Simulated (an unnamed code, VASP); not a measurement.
# ReRuW: VASP beside the unnamed code

Aim: how closely do two programs agree when they are given the same cell, functional and k mesh? The cell is invented: other elements were put on sites of a known structure type. It may not be a known or stable phase. The cell is taken from a series of VASP runs on this material, whose earlier steps may have relaxed, scaled or displaced it; both programs get it as it stands.

Calculated with the unnamed code; plane waves, with VASP 6.6.1 beside it; single point at PBEsol.

## 1. The starting structure

It takes space group P6_3/mmc (No. 194, hexagonal). Conventional cell: a = 4.314 Å, b = 4.314 Å, c = 5.430 Å, α = 90.00°, β = 90.00°, γ = 120.00°. Nearest to Re lie 5 Ru at 2.49 to 2.72 Å and 6 W at 2.84 Å. Nearest to Ru lie 5 Re at 2.49 to 2.72 Å and 6 W at 2.84 Å. W has 2 W at 2.72 Å and 6 Re at 2.84 Å and 6 Ru at 2.84 Å nearest. Farther neighbours are not listed.

## 2. The unnamed code: single point, PBEsol

The unnamed code runs on its default PAW (the set named soft_2) files.

A single point gives forces, pressure and levels at one fixed geometry, so differences don't come from the geometry; what else differs is listed under the comparison.

input.yaml reads:

```yaml
crystal:
  lattice:
    - [-6.4704130131, 3.7356946983, 5.4300283818]
    - [6.4704130131, -3.7356946983, 5.4300283818]
    - [2.1568043377, 3.7356946983, -5.4300283818]
  atoms:
    - { symbol: Re, position: [0.708333335, 0.541666665, 0.5] }
    - { symbol: Re, position: [0.208333335, 0.041666665, 0.5] }
    - { symbol: Re, position: [0.208333335, 0.541666665, 0.0] }
    - { symbol: Re, position: [0.708333335, 0.041666665, 0.0] }
    - { symbol: Re, position: [0.291666665, 0.458333335, 0.5] }
    - { symbol: Re, position: [0.791666665, 0.958333335, 0.5] }
    - { symbol: Re, position: [0.791666665, 0.458333335, 0.0] }
    - { symbol: Re, position: [0.291666665, 0.958333335, 0.0] }
    - { symbol: Ru, position: [0.458333335, 0.291666665, 0.5] }
    - { symbol: Ru, position: [0.958333335, 0.791666665, 0.5] }
    - { symbol: Ru, position: [0.958333335, 0.291666665, 0.0] }
    - { symbol: Ru, position: [0.458333335, 0.791666665, 0.0] }
    - { symbol: Ru, position: [0.541666665, 0.708333335, 0.5] }
    - { symbol: Ru, position: [0.041666665, 0.208333335, 0.5] }
    - { symbol: Ru, position: [0.041666665, 0.708333335, 0.0] }
    - { symbol: Ru, position: [0.541666665, 0.208333335, 0.0] }
    - { symbol: W, position: [0.0, 0.0, 0.0] }
    - { symbol: W, position: [0.5, 0.5, 0.0] }
    - { symbol: W, position: [0.5, 0.0, 0.5] }
    - { symbol: W, position: [0.0, 0.5, 0.5] }
    - { symbol: W, position: [0.25, 0.25, 0.0] }
    - { symbol: W, position: [0.75, 0.75, 0.0] }
    - { symbol: W, position: [0.75, 0.25, 0.5] }
    - { symbol: W, position: [0.25, 0.75, 0.5] }
hamiltonian:
  xc: pbesol
  pseudopotentials: { kind: paw }
kpoints:
  mp_grid: { grid: [8, 8, 8] }
scf:
  occupations: { method: methfessel_paxton, width: 0.2 }
  n_extra_bands: 10
output:
  forces: true
  stress: true
  eigenvalues: true
  write_density: true
  write_potential: true
  elf: true
  volumetric_format: npy
```

The run is started by

```console
$ dft run input.yaml --threads 8 --pin off --max-ram 18432MiB --backend cpu --events-out ev --progress --plain --runs-dir out
```

Numbers of over 12 decimals in the logs are rounded to 6 here.

Output:

```text
scf.n_extra_bands = 10 over 180 filled bands (N_el = 360.0): the run solves 190 bands
Engine: dft, aarch64-unknown-linux-gnu
Pseudopotentials: kind: paw
Pseudopotential: Re, paw, valence charge 15, recommended cutoff 420 eV (normal), Re.paw
Pseudopotential: Ru, paw, valence charge 16, recommended cutoff 420 eV (normal), Ru.paw
Pseudopotential: W, paw, valence charge 14, recommended cutoff 420 eV (normal), W.paw
Functional definition: PBEsol
  exchange = pbesol_x
  correlation = pbesol_c
Crystal: 24 atoms, lattice volume = 350.005 Å³
Basis set: ecut = 420 eV, 6865 PW (Γ), exchange–correlation on 128×128×96 points (8 copies of the dense FFT grid, shifted against one another)
Bands: 190, of which v1, the nominal top of the filled ones, is band 180 counted from 1 (179 counted from 0)
Symmetry: 32 space group operations
Space group: P63/mmc (ITA 194), of the structure as read, at distance tolerance 7.0e-5 Å
k-points: 95 of 512
Non-local potential: Re, projectors of the file, l = 0: 3, l = 1: 2, l = 2: 2, l = 3: 1
Non-local potential: Ru, projectors of the file, l = 0: 3, l = 1: 2, l = 2: 2, l = 3: 1
Non-local potential: W, projectors of the file, l = 0: 3, l = 1: 2, l = 2: 2, l = 3: 1
PAW form: soft (Blöchl's): semilocal exchange-correlation on the pseudo side does not see the compensation charge
PAW frozen core: Re, regenerated for the run's functional, and the local potential with it (the file was generated under x = pbe(κ = 0.804, μ = 0.219515), c = pbe(β = 0.066725))
PAW frozen core: Ru, regenerated for the run's functional, and the local potential with it (the file was generated under x = pbe(κ = 0.804, μ = 0.219515), c = pbe(β = 0.066725))
PAW frozen core: W, regenerated for the run's functional, and the local potential with it (the file was generated under x = pbe(κ = 0.804, μ = 0.219515), c = pbe(β = 0.066725))
PAW one-centre angular grid: Re, 590 points (default); XC on 64 Gauss nodes
PAW one-centre angular grid: Ru, 590 points (default); XC on 64 Gauss nodes
PAW one-centre angular grid: W, 590 points (default); XC on 64 Gauss nodes
Initial density: superposition of atomic densities (neutral atoms: chi_scale 0, normalization atom), corrected by the library's trained network
Initial wavefunctions: pseudopotential atomic-orbital guess
Functional: x = pbesol(κ = 0.804, μ = 0.123457), c = pbesol(β = 0.046)
SCF iter   1: F=—  HF=-214478.046634 eV  |F-HF|=—  |Δ(HF+E_count)|=         —  Δρ=2.10e-2  dr2=2.39e0  ethr=1.77e-3  ⟨swp⟩=4.7  Hψ=60681  notcnv=0
preconditioner: auto → Kerker (q_TF=auto, 2.741 Å⁻¹)  [metal: Δε(μ)=0.005 eV  Ē_g=3.780 eV  σ=0.200 eV  W_gap=0.02  n_scr=112 (ndim 8)  ℏωp=25.7 eV  f_vac=0.000  D(μ)=21.58/eV (n_scr^D=222)]
SCF iter   2: F=—  HF=-214477.785360 eV  |F-HF|=—  |Δ(HF+E_count)|=   2.61e-1  S|Δr|=    0.00e0  Δρ=5.80e-3  dr2=8.99e-2  ethr=6.63e-4  ⟨swp⟩=1.0  Hψ=22800  notcnv=0
SCF iter   3: F=—  HF=-214477.778901 eV  |F-HF|=—  |Δ(HF+E_count)|=   6.46e-3  S|Δr|=    0.00e0  Δρ=2.48e-3  dr2=9.95e-3  ethr=2.50e-5  ⟨swp⟩=2.0  Hψ=25462  notcnv=0
SCF iter   4: F=—  HF=-214477.778724 eV  |F-HF|=—  |Δ(HF+E_count)|=   1.77e-4  S|Δr|=    0.00e0  Δρ=3.57e-4  dr2=4.10e-4  ethr=2.76e-6  ⟨swp⟩=2.4  Hψ=29157  notcnv=0
SCF iter   5: F=—  HF=-214477.778684 eV  |F-HF|=—  |Δ(HF+E_count)|=   4.02e-5  S|Δr|=    0.00e0  Δρ=1.17e-4  dr2=3.23e-5  ethr=1.14e-7  ⟨swp⟩=2.0  Hψ=30754  notcnv=0
SCF iter   6: F=—  HF=-214477.778026 eV  |F-HF|=—  |Δ(HF+E_count)|=   6.58e-4  S|Δr|=    0.00e0  Δρ=1.45e-5  dr2=4.12e-7  ethr=8.98e-9  ⟨swp⟩=2.0  Hψ=29599  notcnv=0
SCF iter   7: F=-214477.778026 eV  HF=-214477.778026 eV  |F-HF|=7.33e-8  |Δ(HF+E_count)|=   5.36e-9  S|Δr|=    0.00e0  Δρ=4.72e-6  dr2=9.42e-8  ethr=2.78e-11  ⟨swp⟩=9.1  Hψ=133618  notcnv=0
SCF 1 converged in 7 iterations: F = -214477.778026 eV  dr2 = 9.42e-8
  greatest PAW one-centre occupation: 1.000 electrons in one spin orbital (limit 2), on the W atom at site 23 (counted from 0), in its partial waves of l = 0
SCF converged after 7 iterations
Stability not checked: this state was not tested for a lower state beside it, because cold or Methfessel-Paxton smearing, or corrected tetrahedra, fill the levels in a way that the test cannot read (fill_not_monotonic; see scf.lower_state_search)
Free energy (F): -214477.778026 eV
Harris-Foulkes:  -214477.778026 eV  (|F-HF|=7.33e-8)
Internal energy: -214477.779127 eV  (E = F + TS)
E sigma→0 (E₀):  -214477.778301 eV
Entropy (-TS):   0.001101 eV (0.046 meV/atom)
Fermi energy:    23.256107 eV
--- Per-component energies (eV) ---
  E_band       = -1629.896694
  E_kinetic    = 12074.410869
  E_local      = -21439.067659  (includes V_loc(G=0)·N_el)
  E_nonlocal   = 3199.154163
  E_hartree    = 7382.018967
  E_xc         = -6855.476834
  E_vxc        = -6261.717753  (∫ρ·V_xc dr)
  E_paw        = -162935.541657  (= ΣΔE_a)
  E_vpaw       = -3966.689783  (= ΣTr[D̂ρ^β])
  E_aug_tail   = -0.002421  (compensation charges beyond the density's cutoff)
  E_ewald      = -45908.941355
  E_core_change = 5.666798  (= ΣΔE_core)
  E_smearing   = 0.001101  (= −TS)
  E_closure    = -0.000000  (closes the sum)
  Σ components = -214477.778026   (vs F -214477.778026, Δ=0.00e0)
--- Forces (eV/Å), atoms counted from 1 ---
  atom   1  Re     0.00210672    -0.00121631     0.00000000
  atom   2  Re     0.00210672    -0.00121631     0.00000000
  atom   3  Re     0.00210672    -0.00121631     0.00000000
  atom   4  Re     0.00210672    -0.00121631     0.00000000
  atom   5  Re    -0.00210672     0.00121631    -0.00000000
  atom   6  Re    -0.00210672     0.00121631    -0.00000000
  atom   7  Re    -0.00210672     0.00121631    -0.00000000
  atom   8  Re    -0.00210672     0.00121631    -0.00000000
  atom   9  Ru    -0.00028138     0.00016245     0.00000000
  atom  10  Ru    -0.00028138     0.00016245     0.00000000
  atom  11  Ru    -0.00028138     0.00016245     0.00000000
  atom  12  Ru    -0.00028138     0.00016245     0.00000000
  atom  13  Ru     0.00028138    -0.00016245    -0.00000000
  atom  14  Ru     0.00028138    -0.00016245    -0.00000000
  atom  15  Ru     0.00028138    -0.00016245    -0.00000000
  atom  16  Ru     0.00028138    -0.00016245    -0.00000000
  atom  17  W      0.00000000     0.00000000    -0.00000000
  atom  18  W     -0.00000000     0.00000000    -0.00000000
  atom  19  W     -0.00000000     0.00000000    -0.00000000
  atom  20  W     -0.00000000    -0.00000000    -0.00000000
  atom  21  W      0.00000000     0.00000000    -0.00000000
  atom  22  W      0.00000000     0.00000000     0.00000000
  atom  23  W      0.00000000    -0.00000000    -0.00000000
  atom  24  W      0.00000000     0.00000000    -0.00000000
  max |Σ_I F_I| component: 3.47e-18 eV/Å
--- Stress (GPa, compression-positive) ---
        3.092911       0.022688       0.000000
        0.022688       3.119109      -0.000000
        0.000000      -0.000000       2.565002
  P = ⅓ Tr σ = 2.9257 GPa (29.257 kbar)
--- Band table (eV; the first three rows and the last of 95) ---
  k-point 0: bands = [... 176 lower, 22.9210, 22.9898, 22.9898, 22.9898, 22.9898, 23.0572, 23.4929, 23.4930, ... 6 higher]
  k-point 1: bands = [... 176 lower, 22.8327, 22.8578, 23.0225, 23.0225, 23.0225, 23.0225, 23.4398, 23.8548, ... 6 higher]
  k-point 2: bands = [... 176 lower, 22.8846, 23.0633, 23.1292, 23.1502, 23.2023, 23.2023, 23.2023, 23.2023, ... 6 higher]
  k-point 94: bands = [... 176 lower, 22.9897, 22.9897, 23.0572, 23.0572, 23.6225, 23.6225, 23.7830, 23.7830, ... 6 higher]
```

It took 89 s on 8 threads of Arm Neoverse V2, shared host; peak memory 5.9 GiB.

The column dr2 measures how far the density is from self-consistency, as an energy; F and HF (Harris–Foulkes) agree once it is small.

The run ends at a pressure of 2.93 GPa, with forces up to 0.0024 eV/Å.

[end of part 1 of 2]

[Lines on the potential files, build, host, timing and source positions are cut from VASP's logs without a mark.]

[Logs are printed without paths, hosts, clocks, repeated set-up lines and the standing remarks that a program may print on its own settings, such as how far it seeks lower states.]

[Hosts, paths, dates, database ids (printed as entryN), source tags and the programs' standing remarks are cut or masked in the printed files.]
